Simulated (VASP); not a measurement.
All values below come from LDA (Ceperley-Alder, Perdew-Zunger), VASP's LDA PAW potentials (set 64) (plane waves; VASP).

VASP input:

**POSCAR**
```
K2S
1.0
  0.0000000000   3.3163673613   3.3163673613
  3.3163673613   0.0000000000   3.3163673613
  3.3163673613   3.3163673613   0.0000000000
K S
2 1
Cart
  1.6581836807   1.6581836807   1.6581836807
  4.9745510420   4.9745510420   4.9745510420
  0.0000000000   0.0000000000   0.0000000000
```

INCAR:
```
LREAL = .False.   # projection in real space or not
NELM = 100   # most electronic steps
ISIF = 3   # ions, shape and volume
EDIFFG = -0.02
IBRION = 2   # conjugate gradients
SYSTEM = K2S
LWAVE = .False.
LASPH = .True.   # aspherical one-centre terms
ENCUT = 500
NSW = 40   # most ionic steps
ALGO = Normal   # blocked Davidson
ISMEAR = 0   # Gaussian
LCHARG = .False.
SIGMA = 0.05
PREC = Accurate
EDIFF = 1E-6   # SCF stop (eV)
PSTRESS = 200   # kbar
```

File KPOINTS:
```
Automatic
0
gamma
6 6 6
0 0 0
```

POTCAR, in this order: K_sv S (LDA.64 set). Program: vasp_std.

Task: What will the output report for the number of irreducible k-points (NKPTS), largest plane-wave count, number of space-group operations, FFT grid (NGX, NGY, NGZ)?

Result: 
```json
{
  "number of irreducible k-points (NKPTS)": "16",
  "largest_plane_wave_count": "1874",
  "number_of_space_group_operations": "48",
  "FFT grid (NGX, NGY, NGZ)": "36 × 36 × 36"
}
```

The compound is K2S in the antifluorite structure. This run relaxes it under an external pressure of 20 GPa. Symmetry was kept, so distortions that lower it aren't found.
